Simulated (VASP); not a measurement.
```
CELL_PARAMETERS angstrom
      0.00000     2.27315     2.27315
      2.27315     0.00000     2.27315
      2.27315     2.27315     0.00000
ATOMIC_POSITIONS crystal
  B  0.00000 0.00000 0.00000
  P  0.25000 0.25000 0.25000
```

All values below come from PBE GGA, VASP's PBE PAW potentials (set 64) (plane waves; VASP). Settings: 600 eV cut-off, 10×10×10 Γ-centred mesh, Gaussian smearing of 0.050 eV, potentials B P.

Each row applies one change to this cell, which was relaxed at other settings and keeps the small stress of the first row; at a fixed cut-off the stress holds a Pulay part, so it need not integrate to ΔE exactly. Stress is in GPa, positive when the cell is compressed; gaps are those on the k-mesh, and 0.00 means metallic.

| change | ΔE (meV/atom) | σxx | σyy | σzz | largest shear component, with its sign (GPa) | gap (eV) |
|---|---|---|---|---|---|---|
| none | 0.0 | 0.00 | 0.00 | 0.00 | 0.00 | 1.25 |
| shear strain γ_xz = -0.5 % with the ions relaxed | 0.2 | 0.01 | 0.00 | 0.01 | 0.93 | 1.22 |
| isotropic strain of -1.0 % | 5.6 | 5.18 | 5.18 | 5.18 | 0.00 | 1.21 |
| isotropic strain of +2.0 % | 20.0 | -8.59 | -8.59 | -8.59 | 0.00 | 1.33 |
| uniaxial strain of +2.0 % along x | 4.8 | -6.65 | -1.31 | -1.31 | 0.00 | 1.13 |
| isotropic strain of +0.5 % | 1.3 | -2.35 | -2.35 | -2.35 | 0.00 | 1.27 |
| uniaxial strain of +0.5 % along x | 0.3 | -1.69 | -0.35 | -0.35 | 0.00 | 1.22 |
| biaxial strain of +2.0 % in the xz plane | 11.5 | -7.61 | -2.63 | -7.61 | 0.00 | 1.01 |

Failed runs are left out, and for metals the shear rows, which the mesh's noise covers.

The compound is BP in the zinc blende structure.
